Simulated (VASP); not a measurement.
# YS (P1) in VASP: a series of runs

Runs on YS. Level: PBE. Tasks: single point.

Program: VASP 6.6.1. These are calculated values, not measurements. Logs are shortened: lines on timing, memory, paths and dates and some standing lists are left out, and cuts for length are marked.

### 1 The cell of the first run

The typed cell holds 16 atoms: a = 7.682 Å, b = 8.817 Å, c = 7.709 Å, α = 63.60°, β = 61.19°, γ = 104.69°.

### 2 Single point, PBE

INCAR reads:

```
SYSTEM = YS
ALGO = Normal
EDIFF = 1E-6
ENCUT = 520
GGA = PE
ISIF = 2
ISMEAR = -1
LASPH = .TRUE.
LCHARG = .TRUE.
LELF = .TRUE.
LREAL = Auto
LVHAR = .TRUE.
LWAVE = .FALSE.
NBANDS = 82
NELM = 100
PREC = Accurate
SIGMA = 0.1
```

KPOINTS reads:

```
k-points
0
G
  3 3 3
  0 0 0
```

POSCAR reads:

```
YS
1.0
   -0.1323430000      5.4753470000      5.3873280000
    8.3440760000     -2.8477110000     -0.0884780000
    5.4735390000      5.4278860000     -0.0848820000
Y S
8 8
Direct
    0.5033652278      0.2592155958      0.1292230187
    0.4922096229      0.2400830954      0.6274311563
    0.9865498713      0.7499298074      0.3749847516
    0.9900183873      0.7449463041      0.8845387648
    0.9955878152      0.2239256375      0.1240618804
    0.9746487305      0.2530423787      0.6102673421
    0.5141528886      0.7546021117      0.3695903447
    0.5113751483      0.7653127848      0.8686094829
    0.9935969622      0.9971705948      0.0007195298
    0.9839125484     -0.0029480568      0.5206576126
    0.5008765502      0.4965720590      0.2404816163
    0.5146683726      0.5008694855      0.7484084252
    0.4870968203      0.9810041459      0.0213243579
    0.5053544388      0.0301587396      0.4922095755
    0.0188470697      0.5044951953      0.2285009801
    0.9956575150      0.4889335401      0.7485302809
```

Potentials or basis: VASP PAW PBE potentials, release 64 (Y_sv, S).

Started as:

```sh
cat potpaw_PBE.64/Y_sv/POTCAR potpaw_PBE.64/S/POTCAR > POTCAR
mpirun -np 1 vasp_std > vasp.out
```

OUTCAR:

```text
SYSTEM = YS
   EDIFF = 1E-6
   ENCUT = 520
   GGA = PE
   ISIF = 2
   ISMEAR = -1
   LASPH = .TRUE.
   LREAL = Auto
   NELM = 100
   PREC = Accurate

 ion  position               nearest neighbor table
   1  0.503  0.259  0.129-  11 2.59  14 2.63  16 2.67  12 2.70  10 2.81  13 2.91   4 3.71   2 3.73
                             5 3.85   5 3.86   3 3.87   4 3.92   6 3.93   6 3.93   3 3.96   8 3.97
   2  0.492  0.240  0.627-  14 2.50   9 2.70  11 2.78  12 2.84  13 2.85  15 2.85   6 3.61   1 3.73
                             4 3.78   5 3.79   8 3.83   3 3.84   4 3.85   3 3.85   7 3.98   1 3.99
   3  0.987  0.750  0.375-  12 2.56   9 2.70  13 2.71  16 2.82  10 2.86  15 2.86   7 3.66   5 3.71
                             4 3.79   2 3.84   2 3.85   1 3.87   6 3.88   8 3.89   4 3.92   8 3.95
   4  0.990  0.745  0.885-  11 2.64  15 2.72  10 2.73   9 2.74  14 2.79  16 2.88   1 3.71   2 3.78
                             8 3.78   3 3.79   7 3.82   2 3.85   8 3.90   1 3.92   3 3.92   7 4.01
   5  0.996  0.224  0.124-   9 2.57  14 2.70  10 2.75  16 2.80  12 2.81  15 2.91   7 3.59   3 3.71
                             8 3.78   2 3.79   6 3.80   1 3.85   1 3.86   6 3.94   7 3.95   2 4.04
   6  0.975  0.253  0.610-  15 2.56  10 2.65  13 2.66  16 2.73  11 2.85   9 2.95   8 3.59   2 3.61
                             5 3.80   8 3.87   3 3.88   7 3.92   1 3.93   1 3.93   5 3.94   7 4.02
   7  0.514  0.755  0.370-   9 2.59  13 2.69  12 2.78  16 2.80  11 2.86  14 2.98   5 3.59   3 3.66
                             4 3.82   8 3.83   8 3.88   6 3.92   5 3.95   2 3.98   4 4.01   6 4.02
   8  0.511  0.765  0.869-  10 2.56  13 2.65  15 2.66  11 2.73  14 2.83  12 2.87   6 3.59   5 3.78
                             4 3.78   2 3.83   7 3.83   6 3.87   7 3.88   3 3.89   4 3.90   3 3.95
   9  0.994  0.997  0.001-   5 2.57   7 2.59   3 2.70   2 2.70   4 2.74   6 2.95
  10  0.984  0.997  0.521-   8 2.56   6 2.65   4 2.73   5 2.75   1 2.81   3 2.86
  11  0.501  0.497  0.240-   1 2.59   4 2.64   8 2.73   2 2.78   6 2.85   7 2.86
  12  0.515  0.501  0.748-   3 2.56   1 2.70   7 2.78   5 2.81   2 2.84   8 2.87
  13  0.487  0.981  0.021-   8 2.65   6 2.66   7 2.69   3 2.71   2 2.85   1 2.91
  14  0.505  0.030  0.492-   2 2.50   1 2.63   5 2.70   4 2.79   8 2.83   7 2.98
  15  0.019  0.504  0.229-   6 2.56   8 2.66   4 2.72   2 2.85   3 2.86   5 2.91
  16  0.996  0.489  0.749-   1 2.67   6 2.73   5 2.80   7 2.80   3 2.82   4 2.88

  LATTYP: Found a triclinic cell.
 ALAT       =     7.8341079791
 B/A-ratio  =     0.9840311722
 C/A-ratio  =     0.8498227165
 COS(alpha) =     0.0130312237
 COS(beta)  =     0.2680020530
 COS(gamma) =     0.5114963044

  Lattice vectors:

 A1 = (  -5.6058820000,   0.0474610000,   5.4722100000)
 A2 = (  -5.4735390000,  -5.4278860000,   0.0848820000)
 A3 = (   2.7381940000,  -2.8002500000,   5.3837320000)

Analysis of symmetry for initial positions (statically):
=====================================================================
 Subroutine PRICEL returns:
 Original cell was already a primitive cell.

 Routine SETGRP: Setting up the symmetry group for a
 triclinic supercell.

 Subroutine GETGRP returns: Found  1 space group operations
 (whereof  1 operations were pure point group operations)
 out of a pool of  2 trial point group operations.

The static configuration has the point symmetry C_1 .

Analysis of symmetry for dynamics (positions and initial velocities):
=====================================================================
 Subroutine PRICEL returns:
 Original cell was already a primitive cell.

 Routine SETGRP: Setting up the symmetry group for a
 triclinic supercell.

 Subroutine GETGRP returns: Found  1 space group operations
 (whereof  1 operations were pure point group operations)
 out of a pool of  2 trial point group operations.

The dynamic configuration has the point symmetry C_1 .

 Subroutine INISYM returns: Found  1 space group operations
 (whereof  1 operations are pure point group operations),
 and found     1 'primitive' translations

----------------------------------------------------------------------------------------

                                     Primitive cell

  volume of cell :     329.0992

  direct lattice vectors                    reciprocal lattice vectors
    -0.132343000  5.475347000  5.387328000     0.002193770  0.000680567  0.184982980
     8.344076000 -2.847711000 -0.088478000     0.090266281 -0.089567269  0.093248079
     5.473539000  5.427886000 -0.084882000     0.045144763  0.136556288 -0.137678357

  length of vectors
     7.682463304  8.817079482  7.709006458     0.184997240  0.157687987  0.199100475

  position of ions in fractional coordinates (direct lattice)
     0.503365228  0.259215596  0.129223019
     0.492209623  0.240083095  0.627431156
     0.986549871  0.749929807  0.374984752
     0.990018387  0.744946304  0.884538765
     0.995587815  0.223925638  0.124061880
     0.974648731  0.253042379  0.610267342
[... 8 lines left out ...]
     0.018847070  0.504495195  0.228500980
     0.995657515  0.488933540  0.748530281

  ion indices of the primitive-cell ions
   primitive index   ion index
                 1           1
                 2           2
                 3           3
                 4           4
                 5           5
                 6           6
[... 8 lines left out ...]
                15          15
                16          16

----------------------------------------------------------------------------------------

 KPOINTS: k-points

Automatic generation of k-mesh.
 Grid dimensions read from file:
 generate k-points for:    3    3    3

 Generating k-lattice:

  Cartesian coordinates                     Fractional coordinates (reciprocal lattice)
     0.000731257  0.000226856  0.061660993     0.333333333  0.000000000  0.000000000
     0.030088760 -0.029855756  0.031082693     0.000000000  0.333333333  0.000000000
     0.015048254  0.045518763 -0.045892786     0.000000000  0.000000000  0.333333333

  Length of vectors
     0.061665747  0.052562662  0.066366825

  Shift w.r.t. Gamma in fractional coordinates (k-lattice)
     0.000000000  0.000000000  0.000000000

 Subroutine IBZKPT returns following result:
 ===========================================

 Found     14 irreducible k-points:

 Following reciprocal coordinates:
            Coordinates               Weight
  0.000000  0.000000  0.000000      1.000000
  0.333333  0.000000  0.000000      2.000000
  0.000000  0.333333  0.000000      2.000000
  0.333333  0.333333  0.000000      2.000000
 -0.333333  0.333333  0.000000      2.000000
 -0.000000  0.000000  0.333333      2.000000
  0.333333  0.000000  0.333333      2.000000
 -0.333333  0.000000  0.333333      2.000000
 -0.000000  0.333333  0.333333      2.000000
  0.333333  0.333333  0.333333      2.000000
 -0.333333  0.333333  0.333333      2.000000
  0.000000 -0.333333  0.333333      2.000000
  0.333333 -0.333333  0.333333      2.000000
 -0.333333 -0.333333  0.333333      2.000000
   k-points           NKPTS =     14   k-points in BZ     NKDIM =     14   number of bands    NBANDS=     82
   number of dos      NEDOS =    301   number of ions     NIONS =     16
   total plane-waves  NPLWV = 252000
   dimension x,y,z NGX =    60 NGY =   70 NGZ =   60
   dimension x,y,z NGXF=   120 NGYF=  140 NGZF=  120
   ions per type =               8   8
   NGX,Y,Z   is equivalent  to a cutoff of  12.98, 13.20, 12.94 a.u.
   NGXF,Y,Z  is equivalent  to a cutoff of  25.97, 26.40, 25.88 a.u.
 SYSTEM =  YS
   PREC   = accura    normal or accurate (medium, high low for compatibility)
   ISTART =      0    job   : 0-new  1-cont  2-samecut
   ICHARG =      2    charge: 1-file 2-atom 10-const
   ISPIN  =      1    spin polarized calculation?
   LNONCOLLINEAR =      F non collinear calculations
   LSORBIT =      F    spin-orbit coupling
   LASPH  =      T    aspherical Exc in radial PAW
   ENCUT  =  520.0 eV  38.22 Ry    6.18 a.u.  14.28 16.39 14.33*2*pi/ulx,y,z
   NELM   =    100;   NELMIN=  2; NELMDL= -5     # of ELM steps
   EDIFF  = 0.1E-05   stopping-criterion for ELM
   LREAL  =      T    real-space projection
   EDIFFG = 0.1E-04   stopping-criterion for IOM
   NSW    =      0    number of steps for IOM
   IBRION =     -1    ionic relax: 0-MD 1-quasi-New 2-CG
   NFREE  =      0    steps in history (QN), initial steepest desc. (CG)
   ISIF   =      2    stress and relaxation
   ISYM   =      2    0-nonsym 1-usesym 2-fastsym
   POTIM  = 0.5000    time-step for ionic-motion
   TEBEG  =    0.0;   TEEND  =   0.0 temperature during run
   PSTRESS=    0.0 pullay stress
   NELECT =     136.0000    total number of electrons
   NUPDOWN=      -1.0000    fix difference up-down
   EMIN   =  10.00;   EMAX   =-10.00  energy-range for DOS
   EFERMI =   0.00;   METHOD = LEGACY
   ISMEAR =    -1;   SIGMA  =   0.10  broadening in eV -4-tet -1-fermi 0-gaus
   EFERMI_NEDOS =   21; number of points for ismear=-14 and -15
   IALGO  =     38    algorithm
   IMIX   =      4    mixing-type and parameters
     AMIX     =   0.40;   BMIX     =  1.00
     AMIX_MAG =   1.60;   BMIX_MAG =  1.00
  volume/ion in A,a.u.               =      20.57       138.80
  Fermi-wavevector in a.u.,A,eV,Ry     =   1.219398  2.304328 20.230935  1.486932
  Thomas-Fermi vector in A             =   2.354652
   LORBIT       =      0    0 simple, 1 ext, 2 COOP (PROOUT), +10 PAW based schemes
   GGA     = PE    functional components
   LHFCALC =     F    Hartree Fock is set to
   AEXX    =    0.0000 exact exchange contribution
   IVDW    =     0    specifies the selected vdW correction
   LEPSILON=     F    determine dielectric tensor
   LRPA    =     F    only Hartree local field effects (RPA)
 non-spin polarized calculation
  energy-cutoff  :      520.00
  volume of cell :      329.10
 maximum number of plane-waves:      8882
 NGX is ok and might be reduce to    60
   NGX = 29   NGY = 33   NGZ = 29

 number of electron     136.0000000 magnetization

 Free energy of the ion-electron system (eV)
  ---------------------------------------------------
  ext. energy  EPLUGINS =         0.00000000
  ---------------------------------------------------
  free energy    TOTEN  =      -115.53108693 eV

  energy without entropy =     -115.31432258  energy(sigma->0) =     -115.42270475

 E-fermi :   6.9320     XC(G=0): -10.5333

 val. band max:        6.9145661410   @ k =   0.0000   0.3333   0.0000
 cond. band min:       6.9596113168   @ k =  -0.3333   0.3333   0.0000
 fundamental gap:      0.0450451758
 Fermi energy:         6.9319830899

 k-point     1 :       0.0000    0.0000    0.0000
  band No.  band energies     occupation
      1     -36.4889      2.00000
      2     -36.4403      2.00000
      3     -36.4213      2.00000
      4     -36.4066      2.00000
      5     -36.3946      2.00000
      6     -36.3910      2.00000
[... 72 lines left out ...]
     79       9.3226      0.00000
     80       9.3402      0.00000

 k-point     2 :       0.3333    0.0000    0.0000
  band No.  band energies     occupation
      1     -36.4875      2.00000
      2     -36.4361      2.00000
      3     -36.4236      2.00000
      4     -36.4066      2.00000
      5     -36.3949      2.00000
      6     -36.3910      2.00000
[... 72 lines left out ...]
     79       8.8326      0.00000
     80       8.9632      0.00000
[... 911 lines left out ...]
     79       8.7313      0.00000
     80       8.8757      0.00000

 k-point    14 :      -0.3333   -0.3333    0.3333
  band No.  band energies     occupation
      1     -36.4877      2.00000
      2     -36.4377      2.00000
      3     -36.4218      2.00000
      4     -36.4053      2.00000
      5     -36.4000      2.00000
      6     -36.3897      2.00000
[... 72 lines left out ...]
     79       8.5799      0.00000
     80       8.6806      0.00000
 [bands above 80 left out]

------------------------ aborting loop because EDIFF is reached ----------------------------------------

  FORCE on cell =-STRESS in cart. coord.  units (eV):
  Direction    XX          YY          ZZ          XY          YZ          ZX
  --------------------------------------------------------------------------------------
  -------------------------------------------------------------------------------------
  Total        6.0463223      6.4148307     15.8872216      1.3301707     -0.3149007      1.8949872
  in kB       29.4357465     31.2297825     77.3449050      6.4757658     -1.5330540      9.2255028
  external PRESSURE =      46.0034780 kB  Pullay stress =       0.0000000 kB

 VOLUME and BASIS-vectors are now :
 -----------------------------------------------------------------------------
  energy-cutoff  :      520.00
  volume of cell :      329.10
      direct lattice vectors                 reciprocal lattice vectors
    -0.132343000  5.475347000  5.387328000     0.002193770  0.000680567  0.184982980
     8.344076000 -2.847711000 -0.088478000     0.090266281 -0.089567269  0.093248079
     5.473539000  5.427886000 -0.084882000     0.045144763  0.136556288 -0.137678357

 POSITION                                       TOTAL-FORCE (eV/Angst)
 -----------------------------------------------------------------------------------
      2.80360      2.71934      2.67789        -1.185804     -0.311989     -0.546773
      5.37240      5.41696      2.57719         1.622481      0.224648      0.154151
      8.17940      5.30149      5.21669         0.115073      0.389674      0.961751
     10.92642      8.10048      5.19256        -0.024804     -0.030974      0.661325
      2.41575      5.48691      5.33322         1.280155     -0.100636      0.465942
      5.32274      7.92841      5.17656         0.398492      1.492856      0.784369
[... 8 lines left out ...]
      5.45776     -0.09318      0.03750         0.050992     -0.746425     -0.868166
      8.04504      8.12217      5.25714         0.512269     -0.022886      0.451454
 -----------------------------------------------------------------------------------
    total drift:                                0.003453      0.001633      0.000924

  FREE ENERGIE OF THE ION-ELECTRON SYSTEM (eV)
  ---------------------------------------------------
  free  energy   TOTEN  =      -115.5310869277 eV

  energy  without entropy=     -115.3143225765  energy(sigma->0) =     -115.42270475
```

Wall time 11 min (1 thread of Intel Xeon 6975P-C (Granite Rapids), shared host); peak memory 0.68 GiB.

Results:

```yaml
Free_energy: -115.5311 eV
Pressure: 4.6 GPa
Largest_force: 2.454 eV/Å
Band_gap_on_the_k_mesh: zero (bands 68 and 69 overlap by 0.52 eV)
```

Forces on the atoms (eV/Å):
```
Y   -1.186 -0.312 -0.547
Y    1.622  0.225  0.154
Y    0.115  0.390  0.962
Y   -0.025 -0.031  0.661
Y    1.280 -0.101  0.466
Y    0.398  1.493  0.784
Y    0.069  0.283 -0.873
Y   -0.728 -0.368 -0.619
S   -0.791 -0.492  0.533
S   -0.945 -0.209  1.288
S    1.117  0.199 -0.667
S   -0.019 -0.444 -1.339
S    0.815 -0.690 -0.076
S   -2.289  0.828 -0.312
S    0.051 -0.746 -0.868
S    0.512 -0.023  0.451
```

Caveat: the cell stands under pressure; forces of over 1 eV/Å act on the atoms, so gaps and moduli don't describe the material at rest.

### 3 Single point, PBE

INCAR reads:

```
SYSTEM = YS
PREC     = Accurate       ! precision mode
ENCUT    = 520            ! plane-wave cutoff, eV
EDIFF    = 1E-6           ! SCF threshold, eV
ISMEAR   = -1             ! smearing method
SIGMA    = 0.1            ! smearing width, eV
LREAL    = Auto         
LASPH    = .True.         ! aspherical terms in the spheres
NELM     = 100            ! most SCF steps
ALGO     = Normal         ! electronic algorithm
ISIF     = 2              ! what is computed and relaxed
LWAVE    = .False.        ! write WAVECAR
LCHARG   = .True.         ! write CHGCAR
GGA      = PE             ! functional
LELF     = .True.         ! ELF
LVHAR    = .True.       
NBANDS   = 82             ! bands
```

KPOINTS reads:

```
Automatic mesh
0
Gamma
  3 3 3
  0 0 0
```

POSCAR reads:

```
YS
1.0
   -0.1323430000      5.4753470000      5.3873280000
    8.3440760000     -2.8477110000     -0.0884780000
    5.4735390000      5.4278860000     -0.0848820000
Y S
8 8
Direct
    0.5038988167      0.2620668595      0.1268237403
    0.4906449542      0.2399982331      0.6293058163
    0.9890587232      0.7536121638      0.3722185646
    0.9903924810      0.7455063542      0.8842066959
    0.9967992466      0.2265596629      0.1238183115
    0.9765540003      0.2516410820      0.6143235251
    0.5128470652      0.7513732923      0.3704359947
    0.5093669711      0.7645352944      0.8657240868
    0.9979421518      0.9960630521     -0.0028977869
    0.9845878967     -0.0064003574      0.5194650819
    0.5003187514      0.4968305472      0.2468797317
    0.5117091585      0.4994680319      0.7481108488
    0.4852257919      0.9771249108      0.0259117035
    0.5030175376      0.0257482091      0.4947964811
    0.0119665668      0.5000172705      0.2290979537
    1.0006546814      0.4956596382      0.7445985041
```

Potentials or basis: VASP PAW PBE potentials, release 64 (Y_sv, S).

Started as:

```sh
cat potpaw_PBE.64/Y_sv/POTCAR potpaw_PBE.64/S/POTCAR > POTCAR
mpirun -np 1 vasp_std > vasp.out
```

Run time: 11 min. Hardware: 1 thread of Intel Xeon 6975P-C (Granite Rapids), shared host; peak memory 0.68 GiB.

It converged, with:

| Quantity | Value |
| --- | --- |
| Free energy | -115.8609 eV |
| Pressure | 4.1 GPa |
| Largest force | 2.082 eV/Å |
| Band gap on the k mesh | zero (bands 68 and 69 overlap by 0.58 eV) |

Forces on the atoms (eV/Å):
```
Y   -1.048 -0.145 -0.477
Y    1.314  0.330  0.267
Y   -0.040  0.461  0.648
Y   -0.118 -0.086  0.573
Y    0.884 -0.090  0.343
Y    0.228  1.158  0.697
Y    0.169  0.313 -0.577
Y   -0.645 -0.100 -0.622
S   -0.316 -0.571  0.173
S   -0.576 -0.305  1.177
S    0.756 -0.093 -0.641
S    0.057 -0.344 -1.051
S    0.765 -0.875  0.119
S   -1.988  0.583 -0.209
S    0.268 -0.261 -0.593
S    0.290  0.025  0.175
```

Stress tensor (GPa, compression positive):
```
 2.18  0.69  0.94
 0.69  2.80 -0.07
 0.94 -0.07  7.31
```

Levels at points of the mesh, in eV from the Fermi level:
```tsv
k point	band 64	band 65	band 66	band 67	band 68	band 69	band 70	band 71	band 72	band 73
(0.00, 0.00, 0.00)	-3.42	-2.31	-0.61	-0.54	-0.47	-0.39	-0.27	-0.07	0.02	0.57
```

Caveat: the stress differs along the axes, from 2 to 7 GPa; forces of over 1 eV/Å act on the atoms, so gaps and moduli don't describe the material at rest.

The gap in the log of VASP goes by the Fermi energy; the results here count the filled bands.